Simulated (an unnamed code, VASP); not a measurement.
## GeSe in two plane-wave programs

One calculation is typed for both programs; each brings its own data sets. How far apart do they land? The cell is generated by rule, not measured, and may not be a known phase. The cell is taken from a series of runs on this material, whose earlier steps may have relaxed, scaled, displaced or heated it; both programs get it as it stands.

Program: the unnamed code. Level of theory: plane waves, with VASP 6.6.1 beside it; PBEsol. Results are calculated unless marked as measured.

## (1) Set-up

Symmetry: F-43m, No. 216, cubic system. Conventional cell: a = 6.230 Å, b = 6.230 Å, c = 6.230 Å, α = 90.00°, β = 90.00°, γ = 90.00°. Ge has 4 Se at 2.70 Å nearest. Se has 4 Ge at 2.70 Å nearest. Farther neighbours and most contacts between anions are not listed.

Coordinates:

```cif
data_structure
_symmetry_space_group_name_H-M 'F-43m'
_symmetry_Int_Tables_number 216
_cell_length_a 6.2299
_cell_length_b 6.2299
_cell_length_c 6.2299
_cell_angle_alpha 90.000
_cell_angle_beta 90.000
_cell_angle_gamma 90.000
_cell_volume 241.79
loop_
_atom_site_label
_atom_site_type_symbol
_atom_site_symmetry_multiplicity
_atom_site_Wyckoff_symbol
_atom_site_fract_x
_atom_site_fract_y
_atom_site_fract_z
_atom_site_occupancy
Ge1 Ge 4 a 0.00000 0.00000 0.00000 1
Se1 Se 4 d 0.25000 0.25000 0.75000 1
```

## (2) the unnamed code: relaxation of cell and atoms, PBEsol, pair 1

The unnamed code runs on its default PAW (the set named soft_2) files.

The relaxed volume is the usual yardstick between codes: in a stiff, nearly cubic crystal its relative difference is about their pressure difference at one cell divided by the bulk modulus.

File input.yaml:

```yaml
crystal:
  lattice:
    - [0.0, 3.1149491606, 3.1149491606]
    - [3.1149491606, 0.0, 3.1149491606]
    - [3.1149491606, 3.1149491606, 0.0]
  atoms:
    - { symbol: Ge, position: [0.0, 0.0, 0.0] }
    - { symbol: Se, position: [0.25, 0.25, 0.25] }
kpoints:
  mp_grid: { grid: [12, 12, 12] }
hamiltonian:
  xc: pbesol
scf:
  occupations: { method: methfessel_paxton, width: 0.15 }
output:
  forces: true
  stress: true
  eigenvalues: true
relax:
  adjacent_minimum: "off"
  f_tol: 0.001
  max_steps: 60
  cell: { stress_tol: 0.01 }
```

Command:

```bash
$ dft run input.yaml --threads 4 --pin off --max-ram 7168MiB --backend cpu --events-out ev --progress --plain --runs-dir out
```

Numbers of over 12 decimals in the logs are rounded to 6 here.

What it wrote:

```text
Engine: dft, aarch64-unknown-linux-gnu
Pseudopotentials: kind: paw
Pseudopotential: Ge, paw, valence charge 14, recommended cutoff 420 eV (normal), Ge.paw
Pseudopotential: Se, paw, valence charge 16, recommended cutoff 420 eV (normal), Se.paw
Functional definition: PBEsol
  exchange = pbesol_x
  correlation = pbesol_c
Crystal: 2 atoms, lattice volume = 60.448 Å³
Basis set: ecut = 420 eV, 1243 PW (Γ), exchange–correlation on 60×60×60 points (8 copies of the dense FFT grid, shifted against one another)
Bands: 19, of which v1, the nominal top of the filled ones, is band 15 counted from 1 (14 counted from 0)
Symmetry: 24 space group operations
Space group: F-43m (ITA 216), of the structure as read, at distance tolerance 3.9e-5 Å
k-points: 72 of 1728 (time reversal used)
Non-local potential: Ge, projectors of the file, l = 0: 2, l = 1: 2, l = 2: 3, l = 3: 1
Non-local potential: Se, projectors of the file, l = 0: 2, l = 1: 2, l = 2: 3, l = 3: 1
PAW form: soft (Blöchl's): semilocal exchange-correlation on the pseudo side does not see the compensation charge
PAW frozen core: Ge, regenerated for the run's functional, and the local potential with it (the file was generated under x = pbe(κ = 0.804, μ = 0.219515), c = pbe(β = 0.066725))
PAW frozen core: Se, regenerated for the run's functional, and the local potential with it (the file was generated under x = pbe(κ = 0.804, μ = 0.219515), c = pbe(β = 0.066725))
PAW one-centre angular grid: Ge, 590 points (default); XC on 64 Gauss nodes
PAW one-centre angular grid: Se, 590 points (default); XC on 64 Gauss nodes
Initial density: superposition of atomic densities (neutral atoms: chi_scale 0, normalization atom), corrected by the library's trained network
Initial wavefunctions: pseudopotential atomic-orbital guess
Functional: x = pbesol(κ = 0.804, μ = 0.123457), c = pbesol(β = 0.046)
SCF iter   1: F=—  HF=-9677.521138 eV  |F-HF|=—  |Δ(HF+E_count)|=         —  Δρ=2.49e-3  dr2=6.77e-3  ethr=1.77e-3  ⟨swp⟩=5.1  Hψ=6078  notcnv=0
preconditioner: auto → none  [metal: Δε(μ)=0.060 eV  Ē_g=9.438 eV  σ=0.150 eV  W_gap=0.33  n_scr=14 (ndim 8)  ℏωp=15.1 eV  f_vac=0.171  D(μ)=0.62/eV (n_scr^D=0)  sad-step TF]
SCF iter   2: F=—  HF=-9677.519514 eV  |F-HF|=—  |Δ(HF+E_count)|=   1.62e-3  S|Δr|=    0.00e0  Δρ=1.21e-3  dr2=1.85e-3  ethr=2.26e-5  ⟨swp⟩=1.2  Hψ=1999  notcnv=0
SCF iter   3: F=—  HF=-9677.519642 eV  |F-HF|=—  |Δ(HF+E_count)|=   1.28e-4  S|Δr|=    0.00e0  Δρ=2.87e-4  dr2=4.32e-5  ethr=6.17e-6  ⟨swp⟩=2.0  Hψ=1691  notcnv=0
SCF iter   4: F=—  HF=-9677.519697 eV  |F-HF|=—  |Δ(HF+E_count)|=   5.51e-5  S|Δr|=    0.00e0  Δρ=8.82e-5  dr2=8.92e-6  ethr=1.44e-7  ⟨swp⟩=2.0  Hψ=2097  notcnv=0
SCF iter   5: F=—  HF=-9677.519704 eV  |F-HF|=—  |Δ(HF+E_count)|=   6.83e-6  S|Δr|=    0.00e0  Δρ=2.22e-5  dr2=3.36e-7  ethr=2.97e-8  ⟨swp⟩=2.0  Hψ=2097  notcnv=0
SCF iter   6: F=-9677.519704 eV  HF=-9677.519704 eV  |F-HF|=5.25e-8  |Δ(HF+E_count)|=   4.45e-7  S|Δr|=    0.00e0  Δρ=8.42e-6  dr2=9.88e-8  ethr=3.33e-10  ⟨swp⟩=5.9  Hψ=6266  notcnv=0
SCF 1 converged in 6 iterations: F = -9677.519704 eV  dr2 = 9.88e-8
  greatest PAW one-centre occupation: 1.000 electrons in one spin orbital (limit 2), on the Se atom at site 1 (counted from 0), in its partial waves of l = 2
relax step   1: F+E_penalty+E_count = -9677.51970432 eV  Δ(F+E_penalty+E_count) = +0.000e0 eV  max|allowed force component| = 8.512e-16 eV/Å  Δτ_max = 0.0000 Å  P = +0.029 GPa  Ω = 60.448 Å³  (6 SCF iters, dr2 threshold 1.00e-7 eV, accepted)
[...]
relax step   2: F+E_penalty+E_count = -9677.51970385 eV  Δ(F+E_penalty+E_count) = +4.743e-7 eV  max|allowed force component| = 6.846e-16 eV/Å  Δτ_max = 0.0000 Å  P = -0.004 GPa  Ω = 60.501 Å³  energy of the carried Pulay correction = -4.644e-6 eV  (4 SCF iters, dr2 threshold 2.06e-9 eV, accepted)
[...]
relax step   3: F+E_penalty+E_count = -9677.51970905 eV  Δ(F+E_penalty+E_count) = -5.195e-6 eV  max|allowed force component| = 5.551e-16 eV/Å  Δτ_max = 0.0000 Å  P = -0.004 GPa  Ω = 60.501 Å³  stress off target by 3.62e-3 GPa  SCF on the basis re-selected at this cell (its energy is not comparable with the rows above)  (5 SCF iters)
basis re-selected at this cell: Δ(F+E_penalty+E_count) = -5.195e-6 eV, ΔP = -0.000 GPa vs the last step (what re-selecting the basis moved, of the pressure what is left beyond the Pulay correction that the steps carried, after the strain that the cell walked since its last selection, with what the two solves' SCF thresholds leave and, on support functions, any second-order correction that the steps lacked; it is no m [...]
SCF converged after 5 iterations
Stability not checked: this state was not tested for a lower state beside it, because cold or Methfessel-Paxton smearing, or corrected tetrahedra, fill the levels in a way that the test cannot read (fill_not_monotonic; see scf.lower_state_search)
Free energy (F): -9677.519709 eV
Harris-Foulkes:  -9677.519709 eV  (|F-HF|=1.82e-12)
Internal energy: -9677.518956 eV  (E = F + TS)
E sigma→0 (E₀):  -9677.519521 eV
Entropy (-TS):   -0.000753 eV (-0.377 meV/atom)
Fermi energy:    5.881358 eV
--- Per-component energies (eV) ---
  E_band       = -613.358772
  E_kinetic    = 226.616358
  E_local      = -5384.835394  (includes V_loc(G=0)·N_el)
  E_nonlocal   = -177.980218
  E_hartree    = 2483.736763
  E_xc         = -177.105834
  E_vxc        = -160.908843  (∫ρ·V_xc dr)
  E_paw        = -3840.498866  (= ΣΔE_a)
  E_vpaw       = -83.723924  (= ΣTr[D̂ρ^β])
  E_aug_tail   = -0.000268  (compensation charges beyond the density's cutoff)
  E_ewald      = -2809.377883
  E_core_change = 1.926387  (= ΣΔE_core)
  E_smearing   = -0.000753  (= −TS)
  E_closure    = 0.000000  (closes the sum)
  Σ components = -9677.519709   (vs F -9677.519709, Δ=0.00e0)
--- Forces (eV/Å), atoms counted from 1 ---
  atom   1  Ge    -0.00000000     0.00000000     0.00000000
  atom   2  Se     0.00000000    -0.00000000     0.00000000
  max |Σ_I F_I| component: 4.44e-16 eV/Å
--- Stress (GPa, compression-positive) ---
       -0.003616      -0.000000      -0.000000
       -0.000000      -0.003616       0.000000
       -0.000000      -0.000000      -0.003616
  P = ⅓ Tr σ = -0.0036 GPa (-0.036 kbar)
--- Band table (eV; the first three rows and the last of 72) ---
  k-point 0: bands = [... 11 lower, 0.1607, 3.4043, 3.4043, 3.4043, 7.0874, 7.0874, 7.0874, 10.6949]
  k-point 1: bands = [... 11 lower, -0.0767, 3.3461, 3.3461, 3.5001, 7.1138, 7.1850, 7.1850, 11.0152]
  k-point 2: bands = [... 11 lower, -0.6396, 3.2007, 3.2007, 3.6192, 7.3505, 7.4271, 7.4271, 11.7542]
  k-point 71: bands = [... 11 lower, -2.8429, 1.4554, 1.5882, 6.0758, 7.5683, 8.3334, 9.6550, 12.1371]
--- Relaxed structure (2 steps of the walk, 2 accepted, 1 SCFs on fresh bases) ---
  F+E_penalty+E_count = -9677.51970905 eV   max|allowed force component| = 5.551e-16 eV/Å   (the final SCF, on the basis selected at the relaxed cell)
  cell:  # Å, volume = 60.5013 Å³
    - [0, 3.115862, 3.115862]
    - [3.115862, 0, 3.115862]
    - [3.115862, 3.115862, 0]
  atoms:
    - { symbol: Ge, position: [0, 0, 0] }
    - { symbol: Se, position: [0.25, 0.25, 0.25] }
```

The job ended after 13 s (4 threads of Arm Neoverse N1, shared host; peak memory 0.44 GiB).

Reading the cycles: dr2 is the Hartree energy of the density residual (eV), the measure of convergence; HF is the Harris–Foulkes estimate of the energy, which meets the free energy F at convergence.

## (3) VASP: relaxation of cell and atoms, PBEsol, pair 1

The same cell, functional, mesh and smearing now go to VASP, with its own data sets.

Lines of VASP's logs that name or quote its potential files are left out.

File INCAR:

```
SYSTEM = GeSe
PREC = Accurate
ENCUT = 500
EDIFF = 1E-07
NELM = 120
ISMEAR = 1
SIGMA = 0.15
LREAL = .FALSE.
ALGO = Normal
GGA = PS
NBANDS = 16
LORBIT = 11
LWAVE = .FALSE.
LCHARG = .FALSE.
ISIF = 3
IBRION = 2
NSW = 80
EDIFFG = -0.005
LASPH = .TRUE.
GGA_COMPAT = .FALSE.
NELMIN = 4
KPAR = 2
```

File POSCAR:

```
GeSe
1.0
    0.0000000000      3.1149490000      3.1149490000
    3.1149490000      0.0000000000      3.1149490000
    3.1149490000      3.1149490000      0.0000000000
Ge Se
1 1
Direct
    0.0000000000      0.0000000000      0.0000000000
    0.2500000803      0.2500000803      0.2500000803
```

File KPOINTS:

```
Automatic mesh
0
Gamma
12 12 12
0 0 0
```

Potentials, in the order of the species: Ge_d and Se (PBE family, release 64).

Command:

```bash
$ mpirun -np 2 vasp_std
```

What it wrote:

```text
[banner, memory and clock lines left out]
running    2 mpi-ranks, on    1 nodes
 distrk:  each k-point on    1 cores,    2 groups
 distr:  one band on    1 cores,    1 groups

 POSCAR found type information on POSCAR GeSe
 POSCAR found :  2 types and       2 ions
|                                                                             |
|               ----> ADVICE to this user running VASP <----                  |
|                                                                             |
|     You enforced a specific xc type in the INCAR file but a different       |
|     [... a line on the potential file left out ...]
|     I HOPE YOU KNOW WHAT YOU ARE DOING!                                     |
|                                                                             |

 LDA part: xc-table for (Slater+PW92), standard interpolation
 POSCAR, INCAR and KPOINTS ok, starting setup
 FFT: planning ... GRIDC
 FFT: planning ... GRID_SOFT
 FFT: planning ... GRID
 WAVECAR not read
 entering main loop
       N       E                     dE             d eps       ncg     rms          rms(c)
DAV:   1     0.119763782525E+03    0.11976E+03   -0.99756E+03  2472   0.219E+03
DAV:   2     0.676724896692E+01   -0.11300E+03   -0.10985E+03  2576   0.483E+02
DAV:   3    -0.829796834482E+01   -0.15065E+02   -0.15009E+02  2840   0.109E+02
DAV:   4    -0.875287958306E+01   -0.45491E+00   -0.45483E+00  2816   0.201E+01
DAV:   5    -0.876116978776E+01   -0.82902E-02   -0.82901E-02  2864   0.306E+00    0.351E+00
DAV:   6    -0.860774026933E+01    0.15343E+00   -0.44571E-01  3488   0.374E+00    0.222E+00
DAV:   7    -0.860320452153E+01    0.45357E-02   -0.44487E-02  2504   0.108E+00    0.107E+00
DAV:   8    -0.860226136965E+01    0.94315E-03   -0.61826E-03  2952   0.812E-01    0.724E-02
DAV:   9    -0.860223563679E+01    0.25733E-04   -0.14825E-03  3240   0.367E-01    0.544E-02
DAV:  10    -0.860234099483E+01   -0.10536E-03   -0.18700E-04  2688   0.956E-02    0.110E-02
DAV:  11    -0.860235631155E+01   -0.15317E-04   -0.26697E-05  2960   0.464E-02    0.405E-03
DAV:  12    -0.860235677352E+01   -0.46197E-06   -0.21149E-06  2840   0.238E-02    0.159E-03
DAV:  13    -0.860235709710E+01   -0.32359E-06   -0.50431E-07  2728   0.600E-03    0.138E-03
DAV:  14    -0.860235712681E+01   -0.29708E-07   -0.46627E-08  2336   0.184E-03
   1 F= -.86023571E+01 E0= -.86020819E+01  d E =-.860236E+01
 curvature:   0.00 expect dE= 0.000E+00 dE for cont linesearch  0.000E+00
 trial: gam= 0.00000 g(F)=  0.900E-41 g(S)=  0.240E-04 ort = 0.000E+00 (trialstep = 0.100E+01)
 search vector abs. value=  0.240E-04
 bond charge predicted
       N       E                     dE             d eps       ncg     rms          rms(c)
DAV:   1    -0.860267790387E+01   -0.32081E-03   -0.45382E-03  2904   0.111E+00    0.103E-01
DAV:   2    -0.860244217987E+01    0.23572E-03   -0.34735E-04  2896   0.290E-01    0.495E-02
DAV:   3    -0.860237404730E+01    0.68133E-04   -0.11903E-04  2968   0.166E-01    0.117E-02
DAV:   4    -0.860236780019E+01    0.62471E-05   -0.60930E-06  2840   0.300E-02    0.418E-03
DAV:   5    -0.860236721616E+01    0.58403E-06   -0.65398E-07  2928   0.119E-02    0.145E-03
DAV:   6    -0.860236717102E+01    0.45141E-07   -0.19090E-08  1288   0.189E-03
   2 F= -.86023672E+01 E0= -.86021074E+01  d E =-.100442E-04
 trial-energy change:   -0.000010  1 .order   -0.000017   -0.000024   -0.000011
 step:   1.7958(harm=  1.7958)  dis= 0.00000  next Energy=    -8.602379 (dE=-0.216E-04)
 reached required accuracy - stopping structural energy minimisation
```

Parts of OUTCAR (step 3):

```text
ion  position               nearest neighbor table
   1  0.000  0.000  0.000-   2 2.70   2 2.70   2 2.70   2 2.70
   2  0.250  0.250  0.250-   1 2.70   1 2.70   1 2.70   1 2.70

  LATTYP: Found a face centered cubic cell.
 ALAT       =     6.2298980000

 Subroutine GETGRP returns: Found 24 space group operations
 (whereof 24 operations were pure point group operations)

The static configuration has the point symmetry T_d .

 Found     72 irreducible k-points:

   k-points           NKPTS =     72   k-points in BZ     NKDIM =     72   number of bands    NBANDS=     16

   dimension x,y,z NGX =    32 NGY =   32 NGZ =   32
   dimension x,y,z NGXF=    64 NGYF=   64 NGZF=   64

   ENCUT  =  500.0 eV  36.75 Ry    6.06 a.u.   8.03  8.03  8.03*2*pi/ulx,y,z

   NELECT =      20.0000    total number of electrons

 k-points in reciprocal lattice and weights: Automatic mesh
   0.00000000  0.00000000  0.00000000       0.001
   0.08333333  0.00000000  0.00000000       0.005
   0.16666667  0.00000000  0.00000000       0.005
   0.25000000  0.00000000  0.00000000       0.005
   0.33333333  0.00000000  0.00000000       0.005
   0.41666667  0.00000000  0.00000000       0.005
   0.50000000  0.00000000  0.00000000       0.002
   0.08333333  0.08333333  0.00000000       0.003
   0.16666667  0.08333333  0.00000000       0.014
[...]
-0.33333333  0.50000000  0.16666667       0.007
  -0.25000000  0.50000000  0.25000000       0.003

 average (electrostatic) potential at core
       1 -76.7928       2 -55.8289

 E-fermi :   2.6341

 k-point     1 :       0.0000    0.0000    0.0000
  band No.  band energies     occupation
    ...
      6     -11.4505      2.00000
      7      -3.0844      2.00000
      8       0.1573      2.00000
      9       0.1573      2.00000
     10       0.1573      2.00000
     11       3.8369     -0.00000
     12       3.8369     -0.00000
     13       3.8369     -0.00000
     14       7.4453      0.00000
     15      10.5681      0.00000
    ...

 k-point     2 :       0.0833    0.0000    0.0000
  band No.  band energies     occupation
    ...
      6     -11.4097      2.00000
      7      -3.3222      2.00000
      8       0.0990      2.00000
      9       0.0990      2.00000
     10       0.2533      2.00000
     11       3.8637     -0.00000
     12       3.9347     -0.00000
     13       3.9347     -0.00000
     14       7.7654      0.00000
     15      10.2592      0.00000
    ...

 k-point     3 :       0.1667    0.0000    0.0000
  band No.  band energies     occupation
    ...
      6     -11.2930      2.00000
      7      -3.8860      2.00000
      8      -0.0465      2.00000
      9      -0.0465      2.00000
     10       0.3723      2.00000
     11       4.1015     -0.00000
     12       4.1770     -0.00000
     13       4.1770     -0.00000
     14       8.5041      0.00000
     15       9.8767      0.00000
    ...

  Total        0.0080757      0.0080757      0.0080757      0.0000000      0.0000000     -0.0000000
  in kB        0.2137640      0.2137640      0.2137640      0.0000000      0.0000000     -0.0000000
  external PRESSURE =       0.2137640 kB  Pullay stress =       0.0000000 kB

  energy-cutoff  :      500.00
  volume of cell :       60.53
      direct lattice vectors                 reciprocal lattice vectors
    -0.000000000  3.116318243  3.116318243    -0.160445744  0.160445744  0.160445744
     3.116318243  0.000000000  3.116318243     0.160445744 -0.160445744  0.160445744
     3.116318243  3.116318243  0.000000000     0.160445744  0.160445744 -0.160445744

 POSITION                                       TOTAL-FORCE (eV/Angst)
 -----------------------------------------------------------------------------------
     -0.00000      3.11632      3.11632         0.000000      0.000000      0.000000
      1.55816      1.55816      1.55816        -0.000000     -0.000000     -0.000000
 -----------------------------------------------------------------------------------
    total drift:                               -0.000171     -0.000171     -0.000171

  FREE ENERGIE OF THE ION-ELECTRON SYSTEM (eV)
  ---------------------------------------------------
  free  energy   TOTEN  =        -8.6023671710 eV

  energy  without entropy=       -8.6015877866  energy(sigma->0) =       -8.60210738

 reached required accuracy - stopping structural energy minimisation

 total charge
# of ion       s       p       d       tot
------------------------------------------
    1        1.369   0.725  10.007  12.101
    2        1.493   2.265   0.027   3.785
--------------------------------------------------
tot          2.862   2.990  10.034  15.887

[... 3 further parts left out ...]
```

CONTCAR:

```
GeSe
   1.00000000000000
    -0.0000000000000000    3.1163182434070120    3.1163182434070120
     3.1163182434070120    0.0000000000000000    3.1163182434070120
     3.1163182434070120    3.1163182434070120    0.0000000000000000
  Ge              Se
     1     1
Direct
     1.0000000000000000    0.0000000000000000    0.0000000000000000
     0.2500000802999978    0.2500000802999978    0.2500000802999978
```

## (4) Side by side

Known differences besides the potentials themselves: the data sets hold 30 valence electrons in the unnamed code (on its default PAW (the set named soft_2) files) and 20 in VASP; the cutoff is 420 eV in the unnamed code and 500 eV in VASP; the unnamed code makes its cores anew for this functional, VASP keeps those of its PBE data sets; the unnamed code adds a Pulay correction to the stress that steers its cell, VASP none. Total energies have different zeros and are not compared.

Both answers:

```csv
quantity,unnamed code,VASP,difference
volume (Å³),60.50,60.53,-0.04 %
"edge a after relaxation, in the typed setting (Å)",4.407,4.407,-0.01 %
```

## (5) the unnamed code: relaxation of cell and atoms, PBEsol, pair 2

The relaxed volume is the usual yardstick between codes: in a stiff, nearly cubic crystal its relative difference is about their pressure difference at one cell divided by the bulk modulus. This pair takes another cell of the material, with 4 atoms against 2 for the pair before.

The cell is taken from a series of runs on this material, whose earlier steps may have relaxed, scaled, displaced or heated it; both programs get it as it stands.

input.yaml, the sections that differ from step 2:

```yaml
crystal:
  lattice:
    - [3.851120565, 0.0, 0.0]
    - [-1.9255602825, 3.3351682423, 0.0]
    - [0.0, 0.0, 6.8533280781]
  atoms:
    - { symbol: Ge, position: [0.0, 0.0, 0.5] }
    - { symbol: Ge, position: [0.0, 0.0, 0.0] }
    - { symbol: Se, position: [0.6666666667, 0.3333333333, 0.75] }
    - { symbol: Se, position: [0.3333333333, 0.6666666667, 0.25] }
kpoints:
  mp_grid: { grid: [12, 12, 6] }
# hamiltonian, scf, output, relax: as in step 2
```

Command:

```bash
$ dft run input.yaml --threads 4 --pin off --max-ram 7168MiB --backend cpu --events-out ev --progress --plain --runs-dir out
```

What it wrote:

```text
[...]
Crystal: 4 atoms, lattice volume = 88.025 Å³
Basis set: ecut = 420 eV, 1727 PW (Γ), exchange–correlation on 54×54×96 points (8 copies of the dense FFT grid, shifted against one another)
Bands: 36, of which v1, the nominal top of the filled ones, is band 30 counted from 1 (29 counted from 0)
Symmetry: 24 space group operations
[...]
k-points: 76 of 864
[...]
--- Relaxed structure (4 steps of the walk, 4 accepted, 1 SCFs on fresh bases) ---
[...]
cell:  # Å, volume = 87.8831 Å³
    - [3.839606, 0, 0]
    - [-1.919803, 3.325197, 0]
    - [0, 0, 6.883372]
  atoms:
    - { symbol: Ge, position: [0, 0, 0.500000] }
    - { symbol: Ge, position: [0, 0, 0] }
    - { symbol: Se, position: [0.666667, 0.333333, 0.75] }
    - { symbol: Se, position: [0.333333, 0.666667, 0.250000] }
[key lines of the parts left out:]
SCF converged after 5 iterations
Free energy (F): -19356.067412 eV
Fermi energy:    9.774328 eV
P = ⅓ Tr σ = 0.0007 GPa (0.007 kbar)
```

It took 25 s on 4 threads of Arm Neoverse N1, shared host; peak memory 0.54 GiB.

(Part 1 of 2 ends here.)

[Lines on the potential files, build, host, timing and source positions are cut from VASP's logs without a mark.]

[Logs are printed without paths, hosts, clocks, repeated set-up lines and the standing remarks that a program may print on its own settings, such as how far it seeks lower states.]

[Hosts, paths, dates, database ids (printed as entryN), source tags and the programs' standing remarks are cut or masked in the printed files.]

[VASP runs that did not converge can be left out without a line of their own.]
